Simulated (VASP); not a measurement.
# HoN (Fm-3m) in VASP: a series of runs

The runs below take HoN through single point, with PBEsol+U.

All numbers are computed with VASP 6.6.1; they aren't measurements. Logs are shortened: lines on timing, memory, paths and dates and some standing lists are left out, and cuts for length are marked.

## (1) The cell of the first run

The structure is cubic, space group Fm-3m (No. 225). The conventional cell has a = 4.870 Å, b = 4.870 Å, c = 4.870 Å, α = 90.00°, β = 90.00°, γ = 90.00°. Within 3.2 Å of Ho (site symmetry m-3m) lie 6 N at 2.44 Å. N (site symmetry m-3m) has 6 Ho at 2.44 Å within 3.2 Å.

## (2) Single point, PBEsol+U, collinear spin, ferromagnetic start

File INCAR:

```
SYSTEM = HoN
PREC     = Accurate       ! precision mode
ENCUT    = 600            ! plane-wave cutoff, eV
EDIFF    = 1E-6           ! SCF threshold, eV
ISMEAR   = 0              ! smearing method
SIGMA    = 0.05           ! smearing width, eV
LREAL    = .False.        ! projectors in reciprocal space
LASPH    = .True.         ! aspherical terms in the spheres
NELM     = 200            ! most SCF steps
ALGO     = Normal         ! electronic algorithm
ISIF     = 2              ! what is computed and relaxed
LWAVE    = .False.        ! write WAVECAR
LCHARG   = .False.        ! write CHGCAR
ISPIN    = 2              ! spin polarisation
MAGMOM   = 4.23 0.09      ! initial moments
LORBIT   = 11             ! projections on sites
LMAXMIX  = 6              ! l up to which the mixer works
LDAU     = .True.         ! DFT+U
LDAUTYPE = 2            
LDAUL    = 3 -1           ! shell
LDAUU    = 1 0            ! U, eV
LDAUJ    = 0 0          
LDAUPRINT= 1            
GGA      = PS             ! functional
NBANDS   = 24             ! bands
GGA_COMPAT= .False.
```

File KPOINTS:

```
Automatic mesh
0
Gamma
  7 7 7
  0 0 0
```

File POSCAR:

```
HoN
1.0
    0.0000000000      2.4350020900      2.4350020900
    2.4350020900      0.0000000000      2.4350020900
    2.4350020900      2.4350020900      0.0000000000
Ho N
1 1
Direct
    0.5000000000      0.5000000000      0.5000000000
    0.0000000000      0.0000000000      0.0000000000
```

Potentials or basis: VASP PAW PBE potentials, release 64 (Ho, N).

On the command line:

```
> cat potpaw_PBE.64/Ho/POTCAR potpaw_PBE.64/N/POTCAR > POTCAR
> mpirun -np 1 vasp_std > vasp.out
```

OUTCAR:

```text
SYSTEM = HoN
   PREC = Accurate
   ENCUT = 600
   EDIFF = 1E-6
   ISMEAR = 0
   LREAL = .False.
   LASPH = .True.
   NELM = 200
   ISIF = 2
   ISPIN = 2
   LORBIT = 11
   GGA = PS

 ion  position               nearest neighbor table
   1  0.500  0.500  0.500-   2 2.44   2 2.44   2 2.44   2 2.44   2 2.44   2 2.44
   2  0.000  0.000  0.000-   1 2.44   1 2.44   1 2.44   1 2.44   1 2.44   1 2.44

  LATTYP: Found a face centered cubic cell.
 ALAT       =     4.8700041800

  Lattice vectors:

 A1 = (   0.0000000000,   2.4350020900,   2.4350020900)
 A2 = (   2.4350020900,   0.0000000000,   2.4350020900)
 A3 = (   2.4350020900,   2.4350020900,   0.0000000000)

Analysis of symmetry for initial positions (statically):
=====================================================================
 Subroutine PRICEL returns:
 Original cell was already a primitive cell.

 Routine SETGRP: Setting up the symmetry group for a
 face centered cubic supercell.

 Subroutine GETGRP returns: Found 48 space group operations
 (whereof 48 operations were pure point group operations)
 out of a pool of 48 trial point group operations.

The static configuration has the point symmetry O_h .

Analysis of symmetry for dynamics (positions and initial velocities):
=====================================================================
 Subroutine PRICEL returns:
 Original cell was already a primitive cell.

 Routine SETGRP: Setting up the symmetry group for a
 face centered cubic supercell.

 Subroutine GETGRP returns: Found 48 space group operations
 (whereof 48 operations were pure point group operations)
 out of a pool of 48 trial point group operations.

The dynamic configuration has the point symmetry O_h .

Analysis of structural, dynamic, and magnetic symmetry:
=====================================================================
 Subroutine PRICEL returns:
 Original cell was already a primitive cell.

 Routine SETGRP: Setting up the symmetry group for a
 face centered cubic supercell.

 Subroutine GETGRP returns: Found 48 space group operations
 (whereof 48 operations were pure point group operations)
 out of a pool of 48 trial point group operations.

The overall configuration has the point symmetry O_h .

 Subroutine INISYM returns: Found 48 space group operations
 (whereof 48 operations are pure point group operations),
 and found     1 'primitive' translations

----------------------------------------------------------------------------------------

                                     Primitive cell

  volume of cell :      28.8754

  direct lattice vectors                    reciprocal lattice vectors
     0.000000000  2.435002090  2.435002090    -0.205338633  0.205338633  0.205338633
     2.435002090  0.000000000  2.435002090     0.205338633 -0.205338633  0.205338633
     2.435002090  2.435002090  0.000000000     0.205338633  0.205338633 -0.205338633

  length of vectors
     3.443612980  3.443612980  3.443612980     0.355656945  0.355656945  0.355656945

  position of ions in fractional coordinates (direct lattice)
     0.500000000  0.500000000  0.500000000
     0.000000000  0.000000000  0.000000000

  ion indices of the primitive-cell ions
   primitive index   ion index
                 1           1
                 2           2

----------------------------------------------------------------------------------------

 KPOINTS: Automatic mesh

[... 81 lines left out ...]
     AMIX     =   0.40;   BMIX     =  1.00
     AMIX_MAG =   1.60;   BMIX_MAG =  1.00
  volume/ion in A,a.u.               =      14.44        97.43
  Fermi-wavevector in a.u.,A,eV,Ry     =   1.580847  2.987368 34.002026  2.499078
  Thomas-Fermi vector in A             =   2.681013
   LORBIT       =     11    0 simple, 1 ext, 2 COOP (PROOUT), +10 PAW based schemes
 LDA+U is selected, type is set to LDAUTYPE =  2
   angular momentum for each species LDAUL =     3   -1
   U (eV)           for each species LDAUU =   1.0  0.0
   J (eV)           for each species LDAUJ =   0.0  0.0
   GGA     = PS    functional components
   LHFCALC =     F    Hartree Fock is set to
   AEXX    =    0.0000 exact exchange contribution
   IVDW    =     0    specifies the selected vdW correction
   LEPSILON=     F    determine dielectric tensor
   LRPA    =     F    only Hartree local field effects (RPA)
 spin polarized calculation
 Gauss-broadening in eV      SIGMA  =   0.05
  energy-cutoff  :      600.00
  volume of cell :       28.88
 maximum number of plane-waves:       978
   NGX = 13   NGY = 13   NGZ = 13

atom =   1  type =  1  l = 3

 onsite density matrix

spin component  1

  0.9927 -0.0000  0.0003 -0.0000  0.0000 -0.0000  0.0000
 -0.0000  0.9883 -0.0000 -0.0000  0.0000  0.0000  0.0000
  0.0003 -0.0000  0.9925  0.0000  0.0000 -0.0000 -0.0000
 -0.0000 -0.0000  0.0000  0.9930  0.0000  0.0000  0.0000
  0.0000  0.0000  0.0000  0.0000  0.9925  0.0000 -0.0003
 -0.0000  0.0000 -0.0000  0.0000  0.0000  0.9923 -0.0000
  0.0000  0.0000 -0.0000  0.0000 -0.0003 -0.0000  0.9927

spin component  2

  0.4522 -0.0000  0.3417 -0.0000  0.0000 -0.0000 -0.0000
 -0.0000  0.9721  0.0000  0.0000 -0.0000 -0.0000 -0.0000
  0.3417  0.0000  0.2758  0.0000  0.0000  0.0000 -0.0000
 -0.0000  0.0000  0.0000  0.7169  0.0000 -0.0000  0.0000
  0.0000 -0.0000  0.0000  0.0000  0.2758 -0.0000 -0.3417
 -0.0000 -0.0000  0.0000 -0.0000 -0.0000  0.0111  0.0000
 -0.0000 -0.0000 -0.0000  0.0000 -0.3417  0.0000  0.4522

 occupancies and eigenvectors

  o =  0.0111  v =  0.0000  0.0000  0.0000  0.0000  0.0000  0.0000  0.0000  0.0000 -0.0000  0.0000  0.0000  0.0000  1.0000  0.0000      0.0000  0.0000  0.0000  0.0000  0.0000  0.0000  0.0000  0.0000  0.0000  0.0000  0.0000  0.0000  0.0000  0.0000
  o =  0.0111  v =  0.0000  0.0000  0.0000  0.0000  0.0000  0.0000  0.0000  0.0000  0.0000 -0.0000  0.0000  0.7906 -0.0000  0.6124      0.0000  0.0000  0.0000  0.0000  0.0000  0.0000  0.0000  0.0000  0.0000  0.0000  0.0000  0.0000  0.0000  0.0000
  o =  0.0111  v =  0.0000  0.0000  0.0000  0.0000  0.0000  0.0000  0.0000  0.6124  0.0000 -0.7906  0.0000 -0.0000  0.0000  0.0000      0.0000  0.0000  0.0000  0.0000  0.0000  0.0000  0.0000  0.0000  0.0000  0.0000  0.0000  0.0000  0.0000  0.0000
  o =  0.7169  v =  0.0000  0.0000  0.0000  0.0000  0.0000  0.0000  0.0000  0.0000  0.0000  0.0000 -0.0009 -0.6124 -0.0000  0.7906      0.0000  0.0000  0.0000  0.0000  0.0000  0.0000  0.0000  0.0000  0.0000  0.0000  0.0000  0.0000  0.0000  0.0000
  o =  0.7169  v =  0.0000  0.0000  0.0000  0.0000  0.0000  0.0000  0.0000 -0.7906  0.0000 -0.6124  0.0000 -0.0000  0.0000  0.0000      0.0000  0.0000  0.0000  0.0000  0.0000  0.0000  0.0000  0.0000  0.0000  0.0000  0.0000  0.0000  0.0000  0.0000
  o =  0.7169  v =  0.0000  0.0000  0.0000  0.0000  0.0000  0.0000  0.0000  0.0000  0.0000 -0.0000 -1.0000  0.0005  0.0000 -0.0007      0.0000  0.0000  0.0000  0.0000  0.0000  0.0000  0.0000  0.0000  0.0000  0.0000  0.0000  0.0000  0.0000  0.0000
  o =  0.9721  v =  0.0000  0.0000  0.0000  0.0000  0.0000  0.0000  0.0000  0.0000 -1.0000  0.0000 -0.0000 -0.0000  0.0000  0.0000      0.0000  0.0000  0.0000  0.0000  0.0000  0.0000  0.0000  0.0000  0.0000  0.0000  0.0000  0.0000  0.0000  0.0000
  o =  0.9883  v =  0.0000 -1.0000 -0.0000  0.0000 -0.0000 -0.0000  0.0000  0.0000  0.0000  0.0000  0.0000  0.0000  0.0000  0.0000      0.0000  0.0000  0.0000  0.0000  0.0000  0.0000  0.0000  0.0000  0.0000  0.0000  0.0000  0.0000  0.0000  0.0000
  o =  0.9923  v = -0.0000 -0.0000  0.0000 -0.0000  0.0000  1.0000  0.0000  0.0000  0.0000  0.0000  0.0000  0.0000  0.0000  0.0000      0.0000  0.0000  0.0000  0.0000  0.0000  0.0000  0.0000  0.0000  0.0000  0.0000  0.0000  0.0000  0.0000  0.0000
  o =  0.9923  v = -0.6124 -0.0000  0.7906 -0.0000  0.0003 -0.0000  0.0002  0.0000  0.0000  0.0000  0.0000  0.0000  0.0000  0.0000      0.0000  0.0000  0.0000  0.0000  0.0000  0.0000  0.0000  0.0000  0.0000  0.0000  0.0000  0.0000  0.0000  0.0000
  o =  0.9923  v = -0.0002  0.0000  0.0003 -0.0000 -0.7906  0.0001 -0.6124  0.0000  0.0000  0.0000  0.0000  0.0000  0.0000  0.0000      0.0000  0.0000  0.0000  0.0000  0.0000  0.0000  0.0000  0.0000  0.0000  0.0000  0.0000  0.0000  0.0000  0.0000
  o =  0.9930  v = -0.7906  0.0000 -0.6124  0.0000  0.0000  0.0000 -0.0000  0.0000  0.0000  0.0000  0.0000  0.0000  0.0000  0.0000      0.0000  0.0000  0.0000  0.0000  0.0000  0.0000  0.0000  0.0000  0.0000  0.0000  0.0000  0.0000  0.0000  0.0000
  o =  0.9930  v = -0.0000  0.0000 -0.0000  0.0007 -0.6124  0.0000  0.7906  0.0000  0.0000  0.0000  0.0000  0.0000  0.0000  0.0000      0.0000  0.0000  0.0000  0.0000  0.0000  0.0000  0.0000  0.0000  0.0000  0.0000  0.0000  0.0000  0.0000  0.0000
  o =  0.9930  v =  0.0000  0.0000  0.0000  1.0000  0.0004  0.0000 -0.0005  0.0000  0.0000  0.0000  0.0000  0.0000  0.0000  0.0000      0.0000  0.0000  0.0000  0.0000  0.0000  0.0000  0.0000  0.0000  0.0000  0.0000  0.0000  0.0000  0.0000  0.0000

 number of electron      26.0000004 magnetization       3.9833527

 Free energy of the ion-electron system (eV)
  ---------------------------------------------------
  ext. energy  EPLUGINS =         0.00000000
  ---------------------------------------------------
  free energy    TOTEN  =       -18.09361254 eV

  energy without entropy =      -18.08677015  energy(sigma->0) =      -18.09019135

 E-fermi :   3.4440     XC(G=0): -12.1688

 val. band max:        3.4398225264   @ k =   0.4286   0.1429   0.0000
 cond. band min:       3.4454927803   @ k =  -0.4286   0.4286   0.1429
 fundamental gap:      0.0056702539
 Fermi energy:         3.4439997620

 spin component 1

 k-point     1 :       0.0000    0.0000    0.0000
  band No.  band energies     occupation
      1     -44.0109      1.00000
      2     -18.4603      1.00000
      3     -18.4603      1.00000
      4     -18.4602      1.00000
      5     -10.0133      1.00000
      6      -0.0989      1.00000
[... 529 lines left out ...]
     23      17.6622      0.00000
     24      20.2161      0.00000
 Fermi energy:         3.4439997620

 spin component 2

 k-point     1 :       0.0000    0.0000    0.0000
  band No.  band energies     occupation
      1     -42.3423      1.00000
      2     -17.2528      1.00000
      3     -17.2528      1.00000
      4     -17.2528      1.00000
      5      -9.8140      1.00000
      6       2.0811      1.00000
[... 529 lines left out ...]
     23      18.1340      0.00000
     24      20.6632      0.00000

------------------------ aborting loop because EDIFF is reached ----------------------------------------

  FORCE on cell =-STRESS in cart. coord.  units (eV):
  Direction    XX          YY          ZZ          XY          YZ          ZX
  --------------------------------------------------------------------------------------
  -------------------------------------------------------------------------------------
  Total       -0.9057472     -0.9057472     -0.9057472     -0.0000000     -0.0000000      0.0000000
  in kB      -50.2561938    -50.2561938    -50.2561938     -0.0000000     -0.0000000      0.0000000
  external PRESSURE =     -50.2561938 kB  Pullay stress =       0.0000000 kB

 VOLUME and BASIS-vectors are now :
 -----------------------------------------------------------------------------
  energy-cutoff  :      600.00
  volume of cell :       28.88
      direct lattice vectors                 reciprocal lattice vectors
     0.000000000  2.435002090  2.435002090    -0.205338633  0.205338633  0.205338633
     2.435002090  0.000000000  2.435002090     0.205338633 -0.205338633  0.205338633
     2.435002090  2.435002090  0.000000000     0.205338633  0.205338633 -0.205338633

 POSITION                                       TOTAL-FORCE (eV/Angst)
 -----------------------------------------------------------------------------------
      2.43500      2.43500      2.43500         0.000000     -0.000000      0.000000
      0.00000      0.00000      0.00000        -0.000000      0.000000     -0.000000
 -----------------------------------------------------------------------------------
    total drift:                                0.000000      0.000000      0.000000

  FREE ENERGIE OF THE ION-ELECTRON SYSTEM (eV)
  ---------------------------------------------------
  free  energy   TOTEN  =       -18.0936125371 eV

  energy  without entropy=      -18.0867701546  energy(sigma->0) =      -18.09019135

 total charge

# of ion       s       p       d       f       tot
--------------------------------------------------
    1        2.072   5.793   0.550  10.090  18.504
    2        1.241   2.371   0.000   0.000   3.612
--------------------------------------------------
tot          3.312   8.163   0.550  10.090  22.116

 magnetization (x)

# of ion       s       p       d       f       tot
--------------------------------------------------
    1        0.002  -0.023   0.030   3.787   3.795
    2        0.001   0.080   0.000   0.000   0.081
--------------------------------------------------
tot          0.003   0.057   0.030   3.787   3.876
```

It took 6.3 min on 1 thread of Intel Xeon 8481C, shared host; peak memory 0.2 GiB.

Results:

```
Free energy                                           : -18.0936 eV
Pressure                                              : -5.0 GPa
Band gap on the k mesh                                : zero (filled and empty bands overlap)
Net moment                                            : 3.98 μB per cell
Site moments                                          : Ho +3.79; N +0.08 μB
Valence electrons inside the program's atomic spheres : Ho 18.50; N 3.61
```

Levels at points of the mesh, in eV from the Fermi level:
Spin up:
```csv
k point,band 13,band 14,band 15,band 16,band 17,band 18
"(0.00, 0.00, 0.00)",0.14,0.14,0.14,3.11,3.11,3.11
```
Spin down:
```
           k point  band 6  band 7  band 8  band 9  band 10  band 11  band 12  band 13  band 14  band 15
(0.00, 0.00, 0.00)   -1.36   -1.36   -1.36   -0.93     1.19     1.19     1.19     1.35     1.35     1.35
```

Eigenvalues of the final occupation matrices:
| site | spin | trace | eigenvalues |
| --- | --- | --- | --- |
| site 1 f | 1 | 6.94 | 0.99 0.99 0.99 0.99 0.99 0.99 0.99 |
| site 1 f | 2 | 3.16 | 0.01 0.01 0.01 0.72 0.72 0.72 0.97 |

Caveat: the magnetic or orbital state may not be the lowest; the cell stands under tension; the PAW data sets were made with another functional, which shifts forces and pressure a little; spin-orbit coupling is left out, which moves the levels of the heavy elements.

## (3) Single point, PBEsol+U, collinear spin, ferromagnetic start

File INCAR:

```
SYSTEM = HoN
ALGO = Normal ; EDIFF = 1E-6
ENCUT = 600 ; GGA = PS
GGA_COMPAT = .False. ; ISIF = 2
ISMEAR = 0 ; ISPIN = 2
LASPH = .True. ; LCHARG = .True.
LDAU = .True. ; LDAUJ = 0 0
LDAUL = 3 -1 ; LDAUPRINT = 1
LDAUTYPE = 2 ; LDAUU = 1 0
LELF = .True. ; LMAXMIX = 6
LORBIT = 11 ; LREAL = .False.
LVHAR = .True. ; LWAVE = .False.
MAGMOM = 4.28 0.02 ; NBANDS = 24
NELM = 200 ; PREC = Accurate
SIGMA = 0.05
```

File KPOINTS:

```
k-points
0
Gamma
  7 7 7
  0 0 0
```

POSCAR is that of step 2.

Potentials or basis: VASP PAW PBE potentials, release 64 (Ho, N).

On the command line:

```
> cat potpaw_PBE.64/Ho/POTCAR potpaw_PBE.64/N/POTCAR > POTCAR
> mpirun -np 1 vasp_std > vasp.out
```

It took 4.3 min on 1 thread of Intel Xeon 8481C, shared host; peak memory 0.21 GiB.

The run converged. Its results:

| Item | Value |
| --- | --- |
| Free energy | -18.0936 eV |
| Pressure | -4.8 GPa |
| Band gap on the k mesh | zero (filled and empty bands overlap) |
| Net moment | 3.98 μB per cell |
| Site moments | Ho +3.79; N +0.08 μB |
| Valence electrons inside the program's atomic spheres | Ho 18.50; N 3.61 |

Levels at points of the mesh, in eV from the Fermi level:
Spin up:
| k point | band 12 | band 13 | band 14 | band 15 | band 16 | band 17 | band 18 | band 19 |
| --- | --- | --- | --- | --- | --- | --- | --- | --- |
| (0.00, 0.00, 0.00) | -2.86 | 0.14 | 0.14 | 0.14 | 3.11 | 3.11 | 3.11 | 3.51 |
Spin down:
```tsv
k point	band 8	band 9	band 10	band 11	band 12	band 13
(0.00, 0.00, 0.00)	-1.36	-0.93	1.19	1.19	1.19	1.35
```

Eigenvalues of the final occupation matrices:
```
    site  spin  trace                         eigenvalues
site 1 f     1   6.94  0.99 0.99 0.99 0.99 0.99 0.99 0.99
site 1 f     2   3.16  0.01 0.01 0.01 0.72 0.72 0.72 0.97
```

Caveat: the magnetic or orbital state may not be the lowest; the cell stands under tension; the PAW data sets were made with another functional, which shifts forces and pressure a little; spin-orbit coupling is left out, which moves the levels of the heavy elements.

## (4) Single point, PBEsol+U, collinear spin, ferromagnetic start

File INCAR:

```
PREC     = Accurate       # precision mode
ENCUT    = 600            # plane-wave cutoff, eV
EDIFF    = 1E-6           # SCF threshold, eV
ISMEAR   = 0              # smearing method
SIGMA    = 0.05           # smearing width, eV
LREAL    = F              # projectors in reciprocal space
LASPH    = T              # aspherical terms in the spheres
NELM     = 200            # most SCF steps
ALGO     = Normal         # electronic algorithm
ISIF     = 2              # what is computed and relaxed
LWAVE    = F              # write WAVECAR
LCHARG   = T              # write CHGCAR
ISPIN    = 2              # spin polarisation
MAGMOM   = 4.28 0.02      # initial moments
LORBIT   = 11             # projections on sites
LMAXMIX  = 6              # l up to which the mixer works
LDAU     = T              # DFT+U
LDAUTYPE = 2            
LDAUL    = 3 -1           # shell
LDAUU    = 1 0            # U, eV
LDAUJ    = 0 0          
LDAUPRINT= 1            
GGA      = PS             # functional
LELF     = T              # ELF
LVHAR    = T            
NBANDS   = 24             # bands
GGA_COMPAT= F
```

File KPOINTS:

```
regular mesh
0
Gamma
  7 7 7
```

POSCAR is that of step 3.

On the command line:

```
> cat potpaw_PBE.64/Ho/POTCAR potpaw_PBE.64/N/POTCAR > POTCAR
> mpirun -np 1 vasp_std > vasp.out
```

Run time: 4.2 min. Hardware: 1 thread of Intel Xeon 8481C, shared host; peak memory 0.21 GiB.

The run converged. Its results:

* Free energy: -18.0936 eV
* Pressure: -4.8 GPa
* Band gap on the k mesh: zero (filled and empty bands overlap)
* Net moment: 3.98 μB per cell
* Site moments: Ho +3.79; N +0.08 μB
* Valence electrons inside the program's atomic spheres: Ho 18.50; N 3.61

Levels at points of the mesh, in eV from the Fermi level:
Spin up:
| k point | band 13 | band 14 | band 15 | band 16 | band 17 | band 18 |
| --- | --- | --- | --- | --- | --- | --- |
| (0.00, 0.00, 0.00) | 0.14 | 0.14 | 0.14 | 3.11 | 3.11 | 3.11 |
Spin down:
```csv
k point,band 8,band 9,band 10,band 11,band 12,band 13
"(0.00, 0.00, 0.00)",-1.36,-0.93,1.19,1.19,1.19,1.35
```

Eigenvalues of the final occupation matrices:
| site | spin | trace | eigenvalues |
| --- | --- | --- | --- |
| site 1 f | 1 | 6.94 | 0.99 0.99 0.99 0.99 0.99 0.99 0.99 |
| site 1 f | 2 | 3.16 | 0.01 0.01 0.01 0.72 0.72 0.72 0.97 |

Caveat: the magnetic or orbital state may not be the lowest; the cell stands under tension; the PAW data sets were made with another functional, which shifts forces and pressure a little; spin-orbit coupling is left out, which moves the levels of the heavy elements.
